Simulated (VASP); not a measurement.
Here is a VASP 6.6.1 calculation.

The input INCAR:

```
SYSTEM = ZnCoSi2Ag4O8
ALGO = Fast ; EDIFF = 1E-6
ENCUT = 520 ; GGA = PE
ISIF = 2 ; ISMEAR = -1
LASPH = .TRUE. ; LCHARG = .FALSE.
LREAL = Auto ; LWAVE = .FALSE.
NBANDS = 74 ; NELECT = 122.0
NELM = 100 ; PREC = Accurate
SIGMA = 0.04
```

Contents of KPOINTS:

```
Automatic mesh
0
Gamma
  3 4 4
  0 0.5 0
```

POSCAR

```
ZnCoSi2Ag4O8
1.0
    6.7423170000     -0.0264350000     -0.0060240000
   -0.0208380000      5.3210940000      0.0063140000
    0.0353760000      0.0060680000      5.2669830000
Co Zn Si O Ag
1 1 2 8 4
Direct
    0.9962050000      0.1883230000      0.9938060000
    0.4947790000      0.8124170000      0.4871400000
    0.2419780000      0.6849870000      0.0076790000
    0.7503400000      0.2977370000      0.5163100000
    0.7095590000      0.5868520000      0.4151370000
    0.2085760000      0.4222090000      0.9426790000
    0.3103150000      0.7136600000      0.3203950000
    0.7988160000      0.2896430000      0.8067490000
    0.9437160000      0.2074070000      0.3202880000
    0.4415870000      0.7779080000      0.8667030000
    0.5808490000      0.1539030000      0.4446130000
    0.0554290000      0.8429770000      0.9254030000
    0.4951070000      0.2106810000      0.9722780000
    0.9831220000      0.8009000000      0.4942520000
    0.7389740000      0.7046380000      0.0020080000
    0.2446900000      0.2837490000      0.5251970000
```

Potentials or basis: VASP PAW PBE potentials, release 64 (Co, Zn, Si, O, Ag).

Run with:

```console
$ cat potpaw_PBE.64/Co/POTCAR potpaw_PBE.64/Zn/POTCAR potpaw_PBE.64/Si/POTCAR potpaw_PBE.64/O/POTCAR potpaw_PBE.64/Ag/POTCAR > POTCAR
$ mpirun -np 1 vasp_std > vasp.out
```

Question: What does it give for the band gap on the k mesh?

Answer: None (metal or under the smearing width).

Question: Predict the largest force.

Answer: 11.124 eV/Å.

Forces on the atoms (eV/Å):
```
Co   1.724 -0.746 -1.094
Zn   5.157  2.162  4.588
Si   2.733  6.584  4.034
Si   8.873  5.910 -1.193
O    0.445 -0.321  0.620
O   -1.213 -7.708 -1.377
O   -7.431 -2.653 -5.495
O   -1.115  0.809  0.273
O   -0.668  0.414  3.569
O    0.703  1.085 -1.337
O   -8.896 -5.978 -2.977
O   -1.120  0.582  0.028
Ag  -0.131 -0.311  0.688
Ag   0.654  0.115  0.120
Ag   0.533  0.187 -0.108
Ag  -0.248 -0.132 -0.339
```

Caveat: the cell carries a net charge on a neutralising background, which shifts energy and pressure; the cell is charged against a uniform background, so pressure and absolute levels hang on convention; the run has no spin polarisation; semilocal functionals often make such compounds metallic where correlation or magnetic order opens a gap, which also shifts bond lengths. With open d or f shells a metallic result of PBE can be an artefact of self-interaction; +U or a hybrid may open a gap.

The PBE single point behind this (16 atoms in its input) took 13 min (wall time) on one MPI rank of Intel Xeon Platinum 8259CL (Skylake/Cascade Lake). The host was shared with other jobs, which can slow a run.
